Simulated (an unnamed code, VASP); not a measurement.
# GaN: VASP beside the unnamed code

Aim: how closely do two programs agree when they are given the same cell, functional and k mesh? The cell is taken from a series of runs on this material, whose earlier steps may have relaxed, scaled, displaced or heated it; both programs get it as it stands.

Program: the unnamed code. Level of theory: plane waves, with VASP 6.6.1 beside it; PBE. Results are calculated unless marked as measured.

### 1. Set-up

The cell holds 2 atoms: 1 Ga and 1 N. Its edges and angles: a = 3.116 Å, b = 3.188 Å, c = 23.800 Å, α = 90.0°, β = 90.0°, γ = 119.3°. Vacuum lies along c.

Coordinates:

```cif
data_structure
_symmetry_space_group_name_H-M 'P 1'
_symmetry_Int_Tables_number 1
_cell_length_a 3.1158
_cell_length_b 3.1883
_cell_length_c 23.8000
_cell_angle_alpha 90.000
_cell_angle_beta 90.000
_cell_angle_gamma 119.250
_cell_volume 206.28
loop_
_atom_site_label
_atom_site_type_symbol
_atom_site_fract_x
_atom_site_fract_y
_atom_site_fract_z
_atom_site_occupancy
Ga1 Ga 0.33552 0.67104 0.42017 1
N2 N 0.66448 0.32896 0.42017 1
```

### 2. VASP: zone-centre phonons, PBE, pair 1

Second derivatives magnify differences that forces hide, and they need a tight electronic threshold.

Lines of VASP's logs that name or quote its potential files are left out.

File INCAR:

```
SYSTEM = GaN
PREC = Accurate
ENCUT = 600
EDIFF = 1E-08
NELM = 120
ISMEAR = 0
SIGMA = 0.01
LREAL = .FALSE.
ALGO = Normal
GGA = PE
NBANDS = 15
LORBIT = 11
LWAVE = .FALSE.
LCHARG = .FALSE.
ISIF = 2
IBRION = 8
LASPH = .TRUE.
GGA_COMPAT = .FALSE.
EFERMI = MIDGAP
NELMDL = -8
KPAR = 2
```

File POSCAR:

```
GaN
1.0
    3.1157612836      0.0000000000      0.0000000000
   -1.5578806418      2.7817818800      0.0000000000
    0.0000000000      0.0000000000     23.8000000000
Ga N
1 1
Direct
    0.3355206297      0.6710412595      0.4201680672
    0.6644793702      0.3289587405      0.4201680672
```

File KPOINTS:

```
Automatic mesh
0
Gamma
9 9 1
0 0 0
```

Potentials, in the order of the species: Ga_d and N (PBE family, release 64).

Command:

```console
$ mpirun -np 2 vasp_std
```

Numbers of over 12 decimals in the logs are rounded to 6 here.

The program printed:

```text
[banner, memory and clock lines left out]
running    2 mpi-ranks, on    1 nodes
 distrk:  each k-point on    1 cores,    2 groups
 distr:  one band on    1 cores,    1 groups

 POSCAR found type information on POSCAR GaN
 POSCAR found :  2 types and       2 ions
 LDA part: xc-table for (Slater+PW92), standard interpolation
 POSCAR, INCAR and KPOINTS ok, starting setup
 FFT: planning ... GRIDC
 FFT: planning ... GRID_SOFT
 FFT: planning ... GRID
 WAVECAR not read
 entering main loop
       N       E                     dE             d eps       ncg     rms          rms(c)
DAV:   1     0.125049128990E+03    0.12505E+03   -0.82209E+03   758   0.108E+03
DAV:   2     0.739779895239E+01   -0.11765E+03   -0.10727E+03  1016   0.233E+02
DAV:   3    -0.134721833037E+02   -0.20870E+02   -0.20645E+02   882   0.941E+01
DAV:   4    -0.144391477919E+02   -0.96696E+00   -0.96588E+00   983   0.262E+01
DAV:   5    -0.144549246841E+02   -0.15777E-01   -0.15774E-01   949   0.281E+00
DAV:   6    -0.144556840193E+02   -0.75934E-03   -0.75933E-03  1071   0.560E-01
DAV:   7    -0.144556888844E+02   -0.48651E-05   -0.48651E-05   983   0.462E-02
DAV:   8    -0.144556890357E+02   -0.15129E-06   -0.15127E-06  1129   0.872E-03    0.904E+00
DAV:   9    -0.114374477420E+02    0.30182E+01   -0.10933E+01  1175   0.516E+01    0.295E+00
DAV:  10    -0.114917337857E+02   -0.54286E-01   -0.10861E+00   981   0.920E+00    0.226E+00
DAV:  11    -0.114587830773E+02    0.32951E-01   -0.38211E-01  1043   0.110E+01    0.121E+00
DAV:  12    -0.114238904202E+02    0.34893E-01   -0.19877E-01  1255   0.778E+00    0.408E-01
DAV:  13    -0.114251687024E+02   -0.12783E-02   -0.11785E-02   799   0.916E-01    0.411E-01
DAV:  14    -0.114250491207E+02    0.11958E-03   -0.28685E-04  1134   0.144E-01    0.413E-01
[...]
DAV:  29    -0.114219880879E+02   -0.13294E-04   -0.32468E-06   855   0.116E-02    0.842E-03
DAV:  30    -0.114219916444E+02   -0.35565E-05   -0.15044E-06  1083   0.184E-02    0.447E-03
DAV:  31    -0.114219940243E+02   -0.23799E-05   -0.23248E-06   987   0.238E-02    0.642E-04
DAV:  32    -0.114219948531E+02   -0.82881E-06   -0.28431E-07   925   0.628E-03    0.164E-03
DAV:  33    -0.114219949349E+02   -0.81779E-07   -0.27131E-08   838   0.385E-03    0.102E-03
DAV:  34    -0.114219950011E+02   -0.66246E-07   -0.17675E-08   766   0.136E-03    0.870E-04
DAV:  35    -0.114219950251E+02   -0.24018E-07   -0.43583E-09   662   0.112E-03    0.562E-04
DAV:  36    -0.114219950248E+02    0.30332E-09   -0.75268E-10   683   0.637E-04
   1 F= -.11421995E+02 E0= -.11421995E+02  d E =0.000000E+00
 Linear response reoptimize wavefunctions to high precision
DAV:   1    -0.114219950361E+02   -0.11256E-07   -0.70817E-09   955   0.139E-03
DAV:   2    -0.114219950362E+02   -0.11005E-09   -0.63996E-10   711   0.191E-04
DAV:   3    -0.114219950361E+02    0.95497E-10   -0.34046E-11   711   0.675E-05
 Linear response DOF=           6
 Linear response progress:
  Degree of freedom:   1/  6
       N       E                     dE             d eps       ncg     rms          rms(c)
RMM:   1    -0.166757184847E+00   -0.16676E+00    0.40468E-02  1606   0.835E+00
RMM:   2    -0.161585174392E+00    0.51720E-02   -0.43093E-02  2215   0.165E+00    0.836E-02
RMM:   3    -0.161637829233E+00   -0.52655E-04   -0.28048E-03  2396   0.421E-01    0.493E-02
RMM:   4    -0.161304364250E+00    0.33346E-03   -0.24096E-04  2498   0.138E-01    0.666E-03
RMM:   5    -0.161284034580E+00    0.20330E-04   -0.29284E-05  2582   0.434E-02    0.331E-03
RMM:   6    -0.161278131479E+00    0.59031E-05   -0.44599E-06  2523   0.166E-02    0.670E-04
RMM:   7    -0.161277265590E+00    0.86589E-06   -0.10705E-06  2661   0.651E-03    0.414E-04
RMM:   8    -0.161277351010E+00   -0.85420E-07   -0.18904E-07  2529   0.290E-03    0.114E-04
RMM:   9    -0.161277156128E+00    0.19488E-06   -0.66661E-08  2599   0.127E-03    0.332E-05
RMM:  10    -0.161276978483E+00    0.17764E-06   -0.63833E-08  2575   0.620E-04    0.110E-05
RMM:  11    -0.161276911023E+00    0.67460E-07   -0.34867E-08  2611   0.299E-04    0.463E-06
RMM:  12    -0.161276895068E+00    0.15955E-07   -0.12338E-08  2622   0.163E-04    0.387E-06
RMM:  13    -0.161276887502E+00    0.75652E-08   -0.20766E-08  2561   0.951E-05    0.154E-06
 first order change of Fermi-energy   0.27061E-03
 force on displaced ion       1 direction 1 : -23.435   0.004   0.000
 Linear response progress:
  Degree of freedom:   2/  6
       N       E                     dE             d eps       ncg     rms          rms(c)
RMM:   1    -0.167911460724E+00   -0.16791E+00    0.12031E-02   983   0.817E+00
RMM:   2    -0.162321876461E+00    0.55896E-02   -0.44507E-02  1372   0.164E+00    0.859E-02
RMM:   3    -0.162286183397E+00    0.35693E-04   -0.32630E-03  1463   0.436E-01    0.501E-02
RMM:   4    -0.161960946913E+00    0.32524E-03   -0.25295E-04  1537   0.144E-01    0.807E-03
RMM:   5    -0.161933250302E+00    0.27697E-04   -0.25575E-05  1593   0.475E-02    0.364E-03
RMM:   6    -0.161930542175E+00    0.27081E-05   -0.35964E-06  1578   0.180E-02    0.100E-03
RMM:   7    -0.161929468705E+00    0.10735E-05   -0.99710E-07  1561   0.748E-03    0.405E-04
RMM:   8    -0.161929920122E+00   -0.45142E-06   -0.29416E-07  1587   0.341E-03    0.115E-04
RMM:   9    -0.161929896244E+00    0.23878E-07   -0.10241E-07  1569   0.147E-03    0.314E-05
[...]
RMM:   2    -0.182139574908E+00   -0.30280E-02   -0.26275E-02  1338   0.129E+00    0.761E-02
RMM:   3    -0.182520778332E+00   -0.38120E-03   -0.40898E-03  1506   0.385E-01    0.417E-02
RMM:   4    -0.182459215742E+00    0.61563E-04   -0.26720E-04  1510   0.978E-02    0.127E-02
RMM:   5    -0.182424436374E+00    0.34779E-04   -0.25510E-05  1566   0.342E-02    0.322E-03
RMM:   6    -0.182422531745E+00    0.19046E-05   -0.50302E-06  1516   0.150E-02    0.183E-03
RMM:   7    -0.182434855220E+00   -0.12323E-04   -0.25335E-06  1529   0.717E-03    0.115E-03
RMM:   8    -0.182456725703E+00   -0.21870E-04   -0.20656E-06  1570   0.502E-03    0.576E-04
RMM:   9    -0.182462818910E+00   -0.60932E-05   -0.12324E-06  1559   0.308E-03    0.233E-04
RMM:  10    -0.182462340352E+00    0.47856E-06   -0.23301E-07  1625   0.136E-03    0.165E-04
RMM:  11    -0.182461215878E+00    0.11245E-05   -0.19789E-07  1593   0.980E-04    0.616E-05
RMM:  12    -0.182461312155E+00   -0.96277E-07   -0.50481E-08  1611   0.438E-04    0.368E-05
RMM:  13    -0.182461661850E+00   -0.34969E-06   -0.10208E-07  1603   0.313E-04    0.151E-05
RMM:  14    -0.182461590426E+00    0.71424E-07   -0.36918E-08  1601   0.139E-04    0.965E-06
RMM:  15    -0.182461588188E+00    0.22379E-08   -0.29675E-08  1587   0.918E-05    0.510E-06
 first order change of Fermi-energy   0.12516E-02
 force on displaced ion       1 direction 3 :   0.000  -0.004  -3.144
 Linear response progress:
  Degree of freedom:   4/  6
       N       E                     dE             d eps       ncg     rms          rms(c)
RMM:   1    -0.246935416331E+00   -0.24694E+00    0.69948E-02  2775   0.458E+00
RMM:   2    -0.231273536733E+00    0.15662E-01   -0.32651E-02  2138   0.140E+00    0.147E-01
RMM:   3    -0.232947173612E+00   -0.16736E-02   -0.46899E-03  2256   0.467E-01    0.787E-02
RMM:   4    -0.234631478236E+00   -0.16843E-02   -0.75818E-04  2238   0.202E-01    0.193E-02
RMM:   5    -0.234593670016E+00    0.37808E-04   -0.44558E-05  2331   0.514E-02    0.678E-03
RMM:   6    -0.234607043635E+00   -0.13374E-04   -0.51930E-06  2326   0.171E-02    0.160E-03
RMM:   7    -0.234595539795E+00    0.11504E-04   -0.42506E-07  2414   0.462E-03    0.671E-04
RMM:   8    -0.234603657945E+00   -0.81182E-05   -0.71364E-08  2427   0.193E-03    0.683E-05
RMM:   9    -0.234602365315E+00    0.12926E-05   -0.82419E-09  2519   0.610E-04    0.414E-05
RMM:  10    -0.234603044734E+00   -0.67942E-06   -0.97180E-09  2505   0.231E-04    0.530E-06
RMM:  11    -0.234603043134E+00    0.16000E-08   -0.20960E-08  2621   0.783E-05    0.248E-06
 first order change of Fermi-energy  -0.68266E-03
 force on displaced ion       2 direction 1 : -23.422   0.005   0.000
 Linear response progress:
  Degree of freedom:   5/  6
       N       E                     dE             d eps       ncg     rms          rms(c)
RMM:   1    -0.247060696989E+00   -0.24706E+00    0.76502E-02  1639   0.465E+00
RMM:   2    -0.231183091262E+00    0.15878E-01   -0.32666E-02  1311   0.142E+00    0.152E-01
RMM:   3    -0.232766742741E+00   -0.15837E-02   -0.46143E-03  1383   0.484E-01    0.798E-02
RMM:   4    -0.234390542268E+00   -0.16238E-02   -0.79023E-04  1369   0.207E-01    0.187E-02
RMM:   5    -0.234367360632E+00    0.23182E-04   -0.51417E-05  1450   0.551E-02    0.694E-03
RMM:   6    -0.234375327298E+00   -0.79667E-05   -0.46727E-06  1474   0.174E-02    0.164E-03
RMM:   7    -0.234364448566E+00    0.10879E-04   -0.41933E-07  1525   0.467E-03    0.856E-04
RMM:   8    -0.234370185662E+00   -0.57371E-05   -0.63743E-08  1432   0.223E-03    0.173E-04
RMM:   9    -0.234367679749E+00    0.25059E-05   -0.19789E-08  1549   0.802E-04    0.473E-05
RMM:  10    -0.234367453337E+00    0.22641E-06   -0.16978E-09  1554   0.264E-04    0.152E-05
RMM:  11    -0.234367673749E+00   -0.22041E-06   -0.13819E-09  1564   0.101E-04    0.736E-06
RMM:  12    -0.234367626191E+00    0.47558E-07   -0.50626E-10  1581   0.586E-05    0.733E-06
RMM:  13    -0.234367646148E+00   -0.19957E-07   -0.83716E-10  1621   0.372E-05    0.386E-06
RMM:  14    -0.234367627228E+00    0.18920E-07   -0.29801E-10  1516   0.359E-05    0.244E-06
RMM:  15    -0.234367649573E+00   -0.22344E-07    0.16130E-09  1640   0.253E-05    0.959E-07
RMM:  16    -0.234367636699E+00    0.12874E-07   -0.26256E-09  1513   0.206E-05    0.550E-07
RMM:  17    -0.234367649363E+00   -0.12664E-07   -0.56989E-09  1583   0.196E-05    0.479E-07
RMM:  18    -0.234367640840E+00    0.85230E-08   -0.37668E-09  1513   0.162E-05    0.197E-07
 first order change of Fermi-energy  -0.27378E-01
 force on displaced ion       2 direction 2 :  -0.000 -24.206   0.000
 Linear response progress:
  Degree of freedom:   6/  6
       N       E                     dE             d eps       ncg     rms          rms(c)
RMM:   1    -0.258900110460E+00   -0.25890E+00    0.18141E-01  1510   0.308E+00
RMM:   2    -0.261028617048E+00   -0.21285E-02   -0.69332E-03  1334   0.745E-01    0.125E-01
RMM:   3    -0.261729250793E+00   -0.70063E-03   -0.16522E-03  1508   0.266E-01    0.551E-02
RMM:   4    -0.262703765919E+00   -0.97452E-03   -0.77024E-04  1532   0.146E-01    0.127E-02
RMM:   5    -0.262757470818E+00   -0.53705E-04   -0.42685E-05  1526   0.345E-02    0.299E-03
RMM:   6    -0.262728869320E+00    0.28601E-04   -0.23433E-06  1606   0.909E-03    0.158E-03
RMM:   7    -0.262695309209E+00    0.33560E-04   -0.15896E-06  1607   0.470E-03    0.106E-03
RMM:   8    -0.262701289287E+00   -0.59801E-05   -0.11335E-06  1590   0.299E-03    0.550E-04
RMM:   9    -0.262691157810E+00    0.10131E-04   -0.27682E-07  1575   0.209E-03    0.264E-04
RMM:  10    -0.262696233949E+00   -0.50761E-05   -0.36629E-07  1567   0.131E-03    0.179E-04
RMM:  11    -0.262693854532E+00    0.23794E-05   -0.74787E-08  1568   0.663E-04    0.855E-05
RMM:  12    -0.262693419262E+00    0.43527E-06   -0.21995E-08  1621   0.293E-04    0.614E-05
RMM:  13    -0.262694026338E+00   -0.60708E-06   -0.10489E-08  1616   0.219E-04    0.127E-05
RMM:  14    -0.262694309009E+00   -0.28267E-06   -0.20993E-09  1649   0.991E-05    0.132E-05
RMM:  15    -0.262694112721E+00    0.19629E-06   -0.14677E-09  1627   0.990E-05    0.220E-06
RMM:  16    -0.262694100590E+00    0.12131E-07   -0.73850E-10  1612   0.329E-05    0.226E-06
RMM:  17    -0.262694080992E+00    0.19598E-07    0.27060E-09  1586   0.237E-05    0.875E-07
RMM:  18    -0.262694078759E+00    0.22326E-08    0.33849E-08  1584   0.198E-05    0.655E-07
 first order change of Fermi-energy  -0.16004E-03
 force on displaced ion       2 direction 3 :   0.000  -0.001  -3.128
 Linear response finished
```

From OUTCAR (step 2):

```text
ion  position               nearest neighbor table
   1  0.336  0.671  0.420-   2 1.83   2 1.83   2 1.83
   2  0.664  0.329  0.420-   1 1.83   1 1.83   1 1.83

  LATTYP: Found a base centered orthorhombic cell.
 ALAT       =     3.1157612836
 B/A-ratio  =     1.7856193892
 C/A-ratio  =     7.6385826235

 Subroutine GETGRP returns: Found  4 space group operations
 (whereof  2 operations were pure point group operations)

The static configuration has the point symmetry C_1h.
 The point group associated with its full space group is C_2v.

 Found     25 irreducible k-points:

   k-points           NKPTS =     25   k-points in BZ     NKDIM =     25   number of bands    NBANDS=     15

   dimension x,y,z NGX =    28 NGY =   28 NGZ =  192
   dimension x,y,z NGXF=    56 NGYF=   56 NGZF=  384

   ENCUT  =  600.0 eV  44.10 Ry    6.64 a.u.   6.22  6.37 47.53*2*pi/ulx,y,z

   NELECT =      18.0000    total number of electrons

 k-points in reciprocal lattice and weights: Automatic mesh
   0.00000000  0.00000000  0.00000000       0.012
   0.11111111  0.00000000  0.00000000       0.049
   0.22222222 -0.00000000  0.00000000       0.049
   0.33333333 -0.00000000  0.00000000       0.049
   0.44444444 -0.00000000  0.00000000       0.049
   0.00000000  0.11111111  0.00000000       0.025
   0.11111111  0.11111111  0.00000000       0.049
   0.22222222  0.11111111  0.00000000       0.049
   0.33333333  0.11111111  0.00000000       0.049
[...]
0.00000000  0.44444444  0.00000000       0.025
   0.11111111  0.44444444  0.00000000       0.025

 average (electrostatic) potential at core
       1 -72.8040       2 -71.1421

  Total        2.2531643      1.0047592     -0.0336736      0.0000000      0.0000000      0.0000000
  in kB       17.5000480      7.8038398     -0.2615385      0.0000000      0.0000000      0.0000000
  external PRESSURE =       8.3474498 kB  Pullay stress =       0.0000000 kB

  energy-cutoff  :      600.00
  volume of cell :      206.28
      direct lattice vectors                 reciprocal lattice vectors
     3.115761284  0.000000000  0.000000000     0.320948850  0.179740908  0.000000000
    -1.557880642  2.781781880  0.000000000     0.000000000  0.359481815  0.000000000
     0.000000000  0.000000000 23.800000000     0.000000000  0.000000000  0.042016807

 POSITION                                       TOTAL-FORCE (eV/Angst)
 -----------------------------------------------------------------------------------
     -0.00000      1.86669     10.00000        -0.000000     -0.004437      0.000000
      1.55788      0.91509     10.00000         0.000000      0.004437      0.000000
 -----------------------------------------------------------------------------------
    total drift:                               -0.000004      0.000060     -0.000114

 Eigenvectors and eigenvalues of the dynamical matrix
 ----------------------------------------------------

   1 f  =   22.526782 THz   141.539946 2PiTHz  751.412565 cm-1    93.163243 meV
             X         Y         Z           dx          dy          dz
     -0.000000  1.866690 10.000000     0.000000   -0.409059    0.000000
      1.557881  0.915091 10.000000     0.000000    0.912508    0.000000

   2 f  =   22.158340 THz   139.224958 2PiTHz  739.122673 cm-1    91.639491 meV
             X         Y         Z           dx          dy          dz
     -0.000000  1.866690 10.000000    -0.409032    0.000000    0.000000
      1.557881  0.915091 10.000000     0.912520   -0.000000    0.000000

   3 f  =    8.101159 THz    50.901081 2PiTHz  270.225564 cm-1    33.503685 meV
             X         Y         Z           dx          dy          dz
     -0.000000  1.866690 10.000000     0.000000    0.000000   -0.409790
      1.557881  0.915091 10.000000     0.000000    0.000000    0.912180

   4 f/i=    0.002349 THz     0.014756 2PiTHz    0.078339 cm-1     0.009713 meV
             X         Y         Z           dx          dy          dz
     -0.000000  1.866690 10.000000     0.912520    0.000000    0.000000
      1.557881  0.915091 10.000000     0.409032    0.000000    0.000000

   5 f/i=    0.003060 THz     0.019226 2PiTHz    0.102070 cm-1     0.012655 meV
             X         Y         Z           dx          dy          dz
     -0.000000  1.866690 10.000000     0.000000   -0.912508    0.000000
      1.557881  0.915091 10.000000     0.000000   -0.409059    0.000000

   6 f/i=    0.007593 THz     0.047711 2PiTHz    0.253292 cm-1     0.031404 meV
             X         Y         Z           dx          dy          dz
     -0.000000  1.866690 10.000000     0.000000    0.000000    0.912180
      1.557881  0.915091 10.000000     0.000000    0.000000    0.409790

 ELASTIC MODULI CONTR FROM IONIC RELAXATION (kBar)
 Direction    XX          YY          ZZ          XY          YZ          ZX
 --------------------------------------------------------------------------------
 XX        -123.2441    106.4585     -0.1990      0.0000      0.0000      0.0000
 YY         106.4585    -91.9591      0.1719     -0.0000      0.0000      0.0000
 ZZ          -0.1990      0.1719     -0.0003      0.0000      0.0000      0.0000
 XY           0.0000     -0.0000      0.0000   -121.2452      0.0000      0.0000
 YZ           0.0000      0.0000      0.0000      0.0000     -0.0019      0.0000
 ZX           0.0000      0.0000      0.0000      0.0000      0.0000      0.0000
 --------------------------------------------------------------------------------
```

(Continued in part 2 of 3.)

[Lines on the potential files, build, host, timing and source positions are cut from VASP's logs without a mark.]

[Logs are printed without paths, hosts, clocks, repeated set-up lines and the standing remarks that a program may print on its own settings, such as how far it seeks lower states.]

[Hosts, paths, dates, database ids (printed as entryN), source tags and the programs' standing remarks are cut or masked in the printed files.]

[VASP runs that did not converge can be left out without a line of their own.]
